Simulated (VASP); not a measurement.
Data:

```
KNa3Br4
1.0
    6.12750     0.00000     0.00000
    0.00000     6.12750     0.00000
    0.00000     0.00000     6.12750
Na Br K
3 4 1
Cartesian
  0.00000   0.00000   0.00000
  3.06375   3.06375   0.00000
  3.06375   0.00000   3.06375
  3.06375   3.06375   3.06375
  0.00000   0.00000   3.06375
  0.00000   3.06375   0.00000
  3.06375   0.00000   0.00000
  0.00000   3.06375   3.06375
```

These are PBEsol GGA, VASP's PBE PAW potentials (set 64) (plane waves; VASP) values and carry that method's errors. Run with 400 eV cut-off, 4×4×4 Γ-centred mesh, tetrahedra with Blöchl corrections, potentials Na_pv Br K_sv.

The cores are frozen, which limits the accuracy of field gradients.

### Question
Give the principal components of the electric field gradient (V/Å²) and the asymmetry η at each nucleus.

### Answer

| atom | Vxx | Vyy | Vzz | η |
|---|---|---|---|---|
| Na1 | -0.1 | -0.1 | 0.1 | - |
| Na2 | -0.1 | -0.1 | 0.1 | - |
| Na3 | -0.1 | -0.1 | 0.1 | - |
| Br4 | 33.8 | 33.8 | -67.5 | 0.00 |
| Br5 | 33.8 | 33.8 | -67.5 | 0.00 |
| Br6 | 33.8 | 33.8 | -67.5 | 0.00 |
| Br7 | 0.0 | 0.0 | 0.0 | - |
| K8 | 0.0 | 0.0 | 0.0 | - |

The structure was generated: KNa3Br4 was put into an ordered model structure (Pm-3m), which need not be its known phase. The cell was not relaxed at this level.
